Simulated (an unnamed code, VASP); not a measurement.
# Cross-check of Al4Ga3N7 (GaN/AlN (0001) stack, 6 and 8 bilayers, on GaN) between VASP and the unnamed code

Wanted: the spread between two codes on one cell, functional and k mesh. The structure shown is the start of the unnamed-code relaxation below; VASP solves that cell, so the two are compared at the walk's first step.

Program: the unnamed code. Level of theory: plane waves, with VASP 6.6.1 beside it; PBE. Results are calculated unless marked as measured.

**1. Starting point**

The cell holds 112 atoms: 24 Ga, 56 N and 32 Al. Cell: a = 6.440 Å, b = 6.440 Å, c = 35.720 Å, α = 90.0°, β = 90.0°, γ = 120.0°. It derives from AlN. Wurtzite (0001) bilayers, 2 x 2 surface cells at the lattice constant of GaN (3.22 A): 6 of GaN and 8 of AlN, periodic; (so at first; earlier steps may have moved the atoms), displaced by a Gaussian of 0.015 A. Lattice constants are starting values near those of PBE. The structure's axis is c.

**2. The unnamed code: relaxation, PBE**

The unnamed code runs on its default PAW (the set named soft_2) files.

The two programs are compared at the cell with which this relaxation starts, whose forces are those of its first step.

Contents of input.yaml:

```yaml
crystal:
  lattice:
    - [6.44, 0.0, 0.0]
    - [-3.22, 5.5772, 0.0]
    - [0.0, 0.0, 35.72]
  atoms:
    - { symbol: Ga, position: [0.16835, 0.33627, 0.0171] }
    - { symbol: "N", position: [0.16035, 0.32716, 0.07436] }
    - { symbol: Ga, position: [0.00699, 0.00593, 0.0916] }
    - { symbol: "N", position: [0.00068, 0.99682, 0.1475] }
    - { symbol: Ga, position: [0.16316, 0.33155, 0.16445] }
    - { symbol: "N", position: [0.16598, 0.33565, 0.21995] }
    - { symbol: Ga, position: [0.99957, 0.99944, 0.23853] }
    - { symbol: "N", position: [0.99835, 0.99953, 0.29357] }
    - { symbol: Ga, position: [0.16218, 0.33203, 0.31154] }
    - { symbol: "N", position: [0.1696, 0.33377, 0.36646] }
    - { symbol: Ga, position: [0.00306, 0.9994, 0.38467] }
    - { symbol: "N", position: [0.00034, 0.99983, 0.43986] }
    - { symbol: Al, position: [0.16621, 0.3302, 0.45612] }
    - { symbol: "N", position: [0.16446, 0.33082, 0.51011] }
    - { symbol: Al, position: [0.00044, 0.0002, 0.52625] }
    - { symbol: "N", position: [0.00357, 0.00458, 0.58049] }
    - { symbol: Al, position: [0.1609, 0.3364, 0.59552] }
    - { symbol: "N", position: [0.16269, 0.33368, 0.64949] }
    - { symbol: Al, position: [0.00456, 0.00187, 0.66595] }
    - { symbol: "N", position: [0.99662, 0.00089, 0.72056] }
    - { symbol: Al, position: [0.16941, 0.33838, 0.73651] }
    - { symbol: "N", position: [0.16811, 0.33251, 0.79019] }
    - { symbol: Al, position: [0.99694, 0.99493, 0.80731] }
    - { symbol: "N", position: [0.99981, 0.00031, 0.86058] }
    - { symbol: Al, position: [0.16721, 0.33391, 0.87644] }
    - { symbol: "N", position: [0.16604, 0.33743, 0.93016] }
    - { symbol: Al, position: [0.99983, 0.0025, 0.9464] }
    - { symbol: "N", position: [0.99799, 0.00041, 0.0] }
    - { symbol: Ga, position: [0.16795, 0.83434, 0.01822] }
    - { symbol: "N", position: [0.16387, 0.83334, 0.07296] }
    - { symbol: Ga, position: [0.99937, 0.49642, 0.09035] }
    - { symbol: "N", position: [0.00241, 0.50685, 0.14718] }
    - { symbol: Ga, position: [0.17021, 0.84002, 0.16453] }
    - { symbol: "N", position: [0.16738, 0.83563, 0.22017] }
    - { symbol: Ga, position: [0.9992, 0.49874, 0.23793] }
    - { symbol: "N", position: [0.00069, 0.49648, 0.29311] }
    - { symbol: Ga, position: [0.1732, 0.84014, 0.31054] }
    - { symbol: "N", position: [0.16981, 0.83772, 0.36665] }
    - { symbol: Ga, position: [0.00032, 0.50334, 0.38443] }
    - { symbol: "N", position: [0.99755, 0.49846, 0.43951] }
    - { symbol: Al, position: [0.16264, 0.83644, 0.45704] }
    - { symbol: "N", position: [0.16692, 0.83279, 0.51029] }
    - { symbol: Al, position: [0.99722, 0.49529, 0.52581] }
    - { symbol: "N", position: [0.00047, 0.49895, 0.57941] }
    - { symbol: Al, position: [0.16459, 0.83589, 0.59566] }
    - { symbol: "N", position: [0.16997, 0.83464, 0.64964] }
    - { symbol: Al, position: [0.99947, 0.50043, 0.66644] }
    - { symbol: "N", position: [0.00251, 0.50384, 0.72043] }
    - { symbol: Al, position: [0.16525, 0.83287, 0.7359] }
    - { symbol: "N", position: [0.16555, 0.83353, 0.78905] }
    - { symbol: Al, position: [0.00017, 0.49988, 0.80617] }
    - { symbol: "N", position: [0.99618, 0.49845, 0.8597] }
    - { symbol: Al, position: [0.16325, 0.82679, 0.87612] }
    - { symbol: "N", position: [0.16658, 0.83095, 0.92961] }
    - { symbol: Al, position: [0.00527, 0.50711, 0.94651] }
    - { symbol: "N", position: [0.00159, 0.50012, 0.00032] }
    - { symbol: Ga, position: [0.66679, 0.33082, 0.01807] }
    - { symbol: "N", position: [0.66785, 0.33141, 0.07351] }
    - { symbol: Ga, position: [0.50424, 0.00263, 0.09126] }
    - { symbol: "N", position: [0.5062, 0.00278, 0.14659] }
    - { symbol: Ga, position: [0.66164, 0.33245, 0.16467] }
    - { symbol: "N", position: [0.66581, 0.3334, 0.22073] }
    - { symbol: Ga, position: [0.50372, 0.00362, 0.23738] }
    - { symbol: "N", position: [0.50181, 0.00358, 0.29305] }
    - { symbol: Ga, position: [0.66946, 0.3299, 0.31103] }
    - { symbol: "N", position: [0.66725, 0.32746, 0.36708] }
    - { symbol: Ga, position: [0.49545, 0.99685, 0.38467] }
    - { symbol: "N", position: [0.50056, 0.00146, 0.44002] }
    - { symbol: Al, position: [0.66431, 0.33012, 0.45644] }
    - { symbol: "N", position: [0.66166, 0.33501, 0.51016] }
    - { symbol: Al, position: [0.50502, 0.00374, 0.52571] }
    - { symbol: "N", position: [0.50024, 0.99781, 0.57985] }
    - { symbol: Al, position: [0.66903, 0.33452, 0.59649] }
    - { symbol: "N", position: [0.66669, 0.33381, 0.64958] }
    - { symbol: Al, position: [0.49928, 0.00159, 0.66579] }
    - { symbol: "N", position: [0.49948, 0.00198, 0.72002] }
    - { symbol: Al, position: [0.66509, 0.33409, 0.73682] }
    - { symbol: "N", position: [0.66228, 0.32921, 0.79008] }
    - { symbol: Al, position: [0.49745, 0.99901, 0.80603] }
    - { symbol: "N", position: [0.4978, 0.99983, 0.86009] }
    - { symbol: Al, position: [0.66534, 0.33592, 0.8768] }
    - { symbol: "N", position: [0.66628, 0.33368, 0.93062] }
    - { symbol: Al, position: [0.4953, 0.99694, 0.94606] }
    - { symbol: "N", position: [0.50046, 0.00145, 7.0e-05] }
    - { symbol: Ga, position: [0.66346, 0.83597, 0.01839] }
    - { symbol: "N", position: [0.66485, 0.83456, 0.07304] }
    - { symbol: Ga, position: [0.49777, 0.49791, 0.09188] }
    - { symbol: "N", position: [0.49756, 0.49961, 0.14689] }
    - { symbol: Ga, position: [0.66395, 0.83239, 0.16453] }
    - { symbol: "N", position: [0.66858, 0.82965, 0.22001] }
    - { symbol: Ga, position: [0.49987, 0.49908, 0.23851] }
    - { symbol: "N", position: [0.49917, 0.49865, 0.29371] }
    - { symbol: Ga, position: [0.66826, 0.83089, 0.31165] }
    - { symbol: "N", position: [0.66809, 0.8331, 0.36639] }
    - { symbol: Ga, position: [0.50279, 0.50165, 0.38425] }
    - { symbol: "N", position: [0.50108, 0.50464, 0.4398] }
    - { symbol: Al, position: [0.66139, 0.83247, 0.45638] }
    - { symbol: "N", position: [0.66774, 0.83223, 0.5109] }
    - { symbol: Al, position: [0.4991, 0.50051, 0.52678] }
    - { symbol: "N", position: [0.49693, 0.49351, 0.58036] }
    - { symbol: Al, position: [0.66634, 0.83149, 0.59679] }
    - { symbol: "N", position: [0.66843, 0.83189, 0.64944] }
    - { symbol: Al, position: [0.49553, 0.49949, 0.66604] }
    - { symbol: "N", position: [0.49605, 0.49278, 0.72004] }
    - { symbol: Al, position: [0.66318, 0.83225, 0.73721] }
    - { symbol: "N", position: [0.66792, 0.83599, 0.79019] }
    - { symbol: Al, position: [0.50186, 0.50038, 0.80621] }
    - { symbol: "N", position: [0.50079, 0.49652, 0.85976] }
    - { symbol: Al, position: [0.66806, 0.83379, 0.87712] }
    - { symbol: "N", position: [0.66676, 0.83319, 0.93016] }
    - { symbol: Al, position: [0.49854, 0.50404, 0.94612] }
    - { symbol: "N", position: [0.50042, 0.49781, 0.99943] }
kpoints:
  mp_grid: { grid: [3, 3, 1] }
hamiltonian:
  xc: pbe
scf:
  occupations: { method: fermi_dirac, width: 0.025 }
output:
  forces: true
relax:
  f_tol: 0.04
  max_steps: 150
  cell: { fix: [a, b, alpha, beta, gamma] }
```

The run is started by

```console
$ dft run input.yaml --threads 5 --pin off --max-ram 76800MiB --backend cuda --events-out ev --progress --plain --runs-dir out
```

Numbers of over 12 decimals in the logs are rounded to 6 here.

The log of the run:

```text
Engine: dft, x86_64-unknown-linux-gnu
Pseudopotentials: kind: paw
Pseudopotential: Ga, paw, valence charge 13, recommended cutoff 420 eV (normal), Ga.paw
Pseudopotential: N, paw, valence charge 5, recommended cutoff 420 eV (normal), N.paw
Pseudopotential: Al, paw, valence charge 3, recommended cutoff 420 eV (normal), Al.paw
Functional definition: PBE
  parameter kappa = 0.804
  parameter beta = 0.066725
  exchange = pbe_x(kappa = kappa, mu = beta*pi^2/3)
  correlation = pbe_c(beta = beta)
device memory: the entry about to start is reckoned to put 24.4 GiB on a device that reports 70.7 GiB free
GPU FFT provider: cuFFT
GPU libraries: cuBLAS 13.8.2, cuFFT 12.4.0, cuSOLVER 12.3.4
Crystal: 112 atoms, lattice volume = 1282.961 Å³
Basis set: ecut = 420 eV, 25103 PW (Γ), exchange–correlation on 90×90×480 points (8 copies of the dense FFT grid, shifted against one another)
Bands: 456, of which v1, the nominal top of the filled ones, is band 344 counted from 1 (343 counted from 0)
Symmetry: 1 space group operations
Space group: P1 (ITA 1), of the structure as read, at distance tolerance 1.1e-4 Å
k-points: 5 of 9 (time reversal used)
Non-local potential: Ga, projectors of the file, l = 0: 2, l = 1: 2, l = 2: 3, l = 3: 1
Non-local potential: N, projectors of the file, l = 0: 2, l = 1: 2, l = 2: 1
Non-local potential: Al, projectors of the file, l = 0: 2, l = 1: 2, l = 2: 1
PAW form: soft (Blöchl's): semilocal exchange-correlation on the pseudo side does not see the compensation charge
PAW one-centre angular grid: Ga, 590 points (default); XC on 64 Gauss nodes
PAW one-centre angular grid: N, 110 points (default); XC on 64 Gauss nodes
PAW one-centre angular grid: Al, 110 points (default); XC on 64 Gauss nodes
Initial density: superposition of atomic densities (neutral atoms: chi_scale 0, normalization atom), corrected by the library's trained network
Initial wavefunctions: pseudopotential atomic-orbital guess
GPU buffer pool allocated for 486000 grid points (all kernels)
GPU transforms: local potential and band sums: pruned to the plane-wave sphere, on 45×45×240
Functional: x = pbe(κ = 0.804, μ = 0.219515), c = pbe(β = 0.066725)
SCF iter   1: F=—  HF=-129603.719299 eV  |F-HF|=—  |Δ(HF+E_count)|=         —  Δρ=1.04e-3  dr2=3.24e-2  ethr=1.77e-3  ⟨swp⟩=6.0  Hψ=9828  notcnv=0  defer=93
preconditioner: auto → Resta (q_TF=auto, 2.459 Å⁻¹)  ε∞=4.3  [insulator: Δε(μ)=1.986 eV  Ē_g=15.058 eV  σ=0.025 eV  W_gap=1.00  n_scr=344 (ndim 8)  ℏωp=27.2 eV  f_vac=0.000  D(μ)=0.00/eV (n_scr^D=0)  ε∞_Penn≈4.3]
SCF iter   2: F=—  HF=-129603.721920 eV  |F-HF|=—  |Δ(HF+E_count)|=   2.62e-3  Δρ=6.10e-4  dr2=1.82e-2  ethr=4.71e-6  ⟨swp⟩=2.0  Hψ=4255  notcnv=0  defer=443
SCF iter   3: F=—  HF=-129603.722594 eV  |F-HF|=—  |Δ(HF+E_count)|=   6.75e-4  Δρ=2.24e-4  dr2=3.28e-3  ethr=2.65e-6  ⟨swp⟩=2.0  Hψ=2795  notcnv=0  defer=443
SCF iter   4: F=—  HF=-129603.721658 eV  |F-HF|=—  |Δ(HF+E_count)|=   9.36e-4  Δρ=1.31e-4  dr2=1.31e-3  ethr=4.77e-7  ⟨swp⟩=2.0  Hψ=3439  notcnv=0  defer=443
SCF iter   5: F=—  HF=-129603.721477 eV  |F-HF|=—  |Δ(HF+E_count)|=   1.81e-4  Δρ=6.41e-5  dr2=4.95e-4  ethr=1.90e-7  ⟨swp⟩=2.0  Hψ=3360  notcnv=0  defer=443
SCF iter   6: F=—  HF=-129603.721423 eV  |F-HF|=—  |Δ(HF+E_count)|=   5.38e-5  Δρ=3.47e-5  dr2=2.23e-4  ethr=7.19e-8  ⟨swp⟩=2.0  Hψ=1986  notcnv=0  defer=443
SCF iter   7: F=—  HF=-129603.721382 eV  |F-HF|=—  |Δ(HF+E_count)|=   4.13e-5  Δρ=2.06e-5  dr2=2.95e-5  ethr=3.24e-8  ⟨swp⟩=2.0  Hψ=2294  notcnv=0  defer=443
SCF iter   8: F=—  HF=-129603.722295 eV  |F-HF|=—  |Δ(HF+E_count)|=   9.14e-4  Δρ=1.26e-5  dr2=3.35e-6  ethr=4.29e-9  ⟨swp⟩=2.0  Hψ=3965  notcnv=0  defer=532
SCF iter   9: F=—  HF=-129603.722295 eV  |F-HF|=—  |Δ(HF+E_count)|=   4.96e-7  Δρ=5.21e-6  dr2=5.48e-7  ethr=4.86e-10  ⟨swp⟩=2.0  Hψ=3462  notcnv=0  defer=532
SCF iter  10: F=-129603.722295 eV  HF=-129603.722295 eV  |F-HF|=1.33e-7  |Δ(HF+E_count)|=   1.41e-7  Δρ=2.43e-6  dr2=6.75e-8  ethr=1.45e-11  ⟨swp⟩=2.8  Hψ=7711  notcnv=0
SCF 1 converged in 10 iterations: F = -129603.722295 eV  dr2 = 6.75e-8
  greatest PAW one-centre occupation: 0.995 electrons in one spin orbital (limit 2), on the Ga atom at site 0 (counted from 0), in its partial waves of l = 2
relax step   1: F+E_penalty+E_count = -129603.72229469 eV  Δ(F+E_penalty+E_count) = +0.000e0 eV  max|allowed force component| = 1.050e0 eV/Å  Δτ_max = 0.0000 Å  P = -5.083 GPa  Ω = 1282.961 Å³  fix = [a, b, alpha, beta, gamma]  reactions: a -7.148, b -6.770 GPa; alpha +0.101, beta -0.025, gamma +4.174 GPa/rad  (10 SCF iters, dr2 threshold 1.00e-7 eV, accepted)
device memory: the entry about to start is reckoned to put 23.5 GiB (of the 24.4 GiB reckoned in all, the device holds 0.9 GiB already) on a device that reports 77.1 GiB free
GPU FFT provider: cuFFT
GPU libraries: cuBLAS 13.8.2, cuFFT 12.4.0, cuSOLVER 12.3.4
Crystal: 112 atoms, lattice volume = 1277.720 Å³
[...]
- { symbol: Ga, position: [0.999750, 1.000109, 0.238024] }
    - { symbol: N, position: [0.999755, 1.000111, 0.294037] }
    - { symbol: Ga, position: [0.166422, 0.333447, 0.311750] }
    - { symbol: N, position: [0.166419, 0.333433, 0.367763] }
    - { symbol: Ga, position: [-0.000248361, 1.000096, 0.385562] }
    - { symbol: N, position: [-0.000250933, 1.000098, 0.441702] }
    - { symbol: Al, position: [0.166411, 0.333425, 0.457272] }
    - { symbol: N, position: [0.166406, 0.333425, 0.511151] }
    - { symbol: Al, position: [-0.000255949, 9.741948302073496e-5, 0.526981] }
    - { symbol: N, position: [-0.000260327, 9.444670463875464e-5, 0.580818] }
    - { symbol: Al, position: [0.166396, 0.333430, 0.596640] }
    - { symbol: N, position: [0.166396, 0.333425, 0.650474] }
    - { symbol: Al, position: [-0.00026438, 8.87504747753776e-5, 0.666300] }
    - { symbol: N, position: [0.999726, 8.698910933220528e-5, 0.720135] }
    - { symbol: Al, position: [0.166400, 0.333425, 0.735960] }
    - { symbol: N, position: [0.166393, 0.333417, 0.789794] }
    - { symbol: Al, position: [0.999721, 1.000081, 0.805621] }
    - { symbol: N, position: [0.999723, 8.958640887529047e-5, 0.859453] }
    - { symbol: Al, position: [0.166391, 0.333424, 0.875283] }
    - { symbol: N, position: [0.166393, 0.333426, 0.929117] }
    - { symbol: Al, position: [0.999726, 9.220491050541549e-5, 0.944906] }
    - { symbol: N, position: [0.999730, 8.953217099467606e-5, -0.00115354] }
    - { symbol: Ga, position: [0.166401, 0.833429, 0.016860] }
    - { symbol: N, position: [0.166401, 0.833435, 0.072839] }
    - { symbol: Ga, position: [0.999736, 0.500096, 0.090553] }
    - { symbol: N, position: [-0.000253837, 0.500103, 0.146565] }
    - { symbol: Ga, position: [0.166406, 0.833435, 0.164290] }
    - { symbol: N, position: [0.166417, 0.833442, 0.220301] }
    - { symbol: Ga, position: [0.999748, 0.500107, 0.238023] }
    - { symbol: N, position: [-0.000246751, 0.500109, 0.294036] }
    - { symbol: Ga, position: [0.166424, 0.833441, 0.311748] }
    - { symbol: N, position: [0.166418, 0.833433, 0.367763] }
    - { symbol: Ga, position: [-0.000245995, 0.500104, 0.385563] }
    - { symbol: N, position: [0.999748, 0.500099, 0.441701] }
    - { symbol: Al, position: [0.166411, 0.833435, 0.457271] }
    - { symbol: N, position: [0.166409, 0.833430, 0.511150] }
    - { symbol: Al, position: [0.999741, 0.500092, 0.526982] }
    - { symbol: N, position: [-0.00026335, 0.500089, 0.580815] }
    - { symbol: Al, position: [0.166399, 0.833425, 0.596640] }
    - { symbol: N, position: [0.166400, 0.833420, 0.650474] }
    - { symbol: Al, position: [0.999733, 0.500091, 0.666302] }
    - { symbol: N, position: [-0.000269302, 0.500088, 0.720135] }
    - { symbol: Al, position: [0.166395, 0.833417, 0.735960] }
    - { symbol: N, position: [0.166391, 0.833423, 0.789793] }
    - { symbol: Al, position: [-0.000275947, 0.500086, 0.805619] }
    - { symbol: N, position: [0.999721, 0.500087, 0.859450] }
    - { symbol: Al, position: [0.166386, 0.833412, 0.875283] }
    - { symbol: N, position: [0.166393, 0.833420, 0.929116] }
    - { symbol: Al, position: [-0.000265647, 0.500097, 0.944909] }
[...]
- { symbol: Ga, position: [0.666396, 0.333424, 0.016861] }
[...]
- { symbol: Ga, position: [0.499734, 9.77730603440622e-5, 0.090557] }
[...]
- { symbol: Ga, position: [0.666408, 0.333433, 0.164289] }
[...]
- { symbol: Ga, position: [0.499757, 0.000113436, 0.238022] }
[...]
- { symbol: Ga, position: [0.666420, 0.333441, 0.311749] }
[...]
- { symbol: Ga, position: [0.499744, 1.000099, 0.385563] }
[...]
- { symbol: Al, position: [0.666412, 0.333425, 0.457272] }
[...]
- { symbol: Al, position: [0.499747, 0.000100046, 0.526980] }
[...]
- { symbol: Al, position: [0.666407, 0.333430, 0.596641] }
[...]
- { symbol: Al, position: [0.499727, 8.858328039366091e-5, 0.666300] }
[...]
- { symbol: Al, position: [0.666390, 0.333419, 0.735961] }
[...]
- { symbol: Al, position: [0.499725, 1.000087, 0.805620] }
[...]
- { symbol: Al, position: [0.666393, 0.333428, 0.875283] }
[...]
- { symbol: Al, position: [0.499722, 1.000086, 0.944909] }
[...]
- { symbol: Ga, position: [0.666401, 0.833429, 0.016861] }
[...]
- { symbol: Ga, position: [0.499736, 0.500099, 0.090557] }
[...]
- { symbol: Ga, position: [0.666405, 0.833437, 0.164291] }
[...]
- { symbol: Ga, position: [0.499751, 0.500105, 0.238023] }
[...]
- { symbol: Ga, position: [0.666425, 0.833446, 0.311749] }
[...]
- { symbol: Ga, position: [0.499752, 0.500104, 0.385564] }
[...]
- { symbol: Al, position: [0.666412, 0.833432, 0.457272] }
    - { symbol: N, position: [0.666411, 0.833429, 0.511152] }
    - { symbol: Al, position: [0.499744, 0.500093, 0.526981] }
    - { symbol: N, position: [0.499736, 0.500087, 0.580817] }
    - { symbol: Al, position: [0.666402, 0.833423, 0.596641] }
    - { symbol: N, position: [0.666398, 0.833419, 0.650475] }
    - { symbol: Al, position: [0.499728, 0.500088, 0.666301] }
    - { symbol: N, position: [0.499725, 0.500081, 0.720135] }
    - { symbol: Al, position: [0.666393, 0.833421, 0.735962] }
    - { symbol: N, position: [0.666394, 0.833423, 0.789794] }
    - { symbol: Al, position: [0.499728, 0.500086, 0.805620] }
    - { symbol: N, position: [0.499727, 0.500087, 0.859452] }
    - { symbol: Al, position: [0.666393, 0.833423, 0.875283] }
    - { symbol: N, position: [0.666394, 0.833424, 0.929116] }
    - { symbol: Al, position: [0.499728, 0.500097, 0.944908] }
    - { symbol: N, position: [0.499734, 0.500097, 0.998847] }
```

Elapsed: 19 s, on 1 × NVIDIA H100 80GB HBM3 with 5 threads of AMD EPYC 7R13 (Zen 3), shared host; peak memory 1.4 GiB.

Reading the cycles: dr2 is the Hartree energy of the density residual (eV), the measure of convergence; HF is the Harris–Foulkes estimate of the energy, which meets the free energy F at convergence.

(Part 1 of 2 ends here.)

[Lines on the potential files, build, host, timing and source positions are cut from VASP's logs without a mark.]

[Logs are printed without paths, hosts, clocks, repeated set-up lines and the standing remarks that a program may print on its own settings, such as how far it seeks lower states.]

[Hosts, paths, dates, database ids (printed as entryN), source tags and the programs' standing remarks are cut or masked in the printed files.]

[VASP runs that did not converge can be left out without a line of their own.]
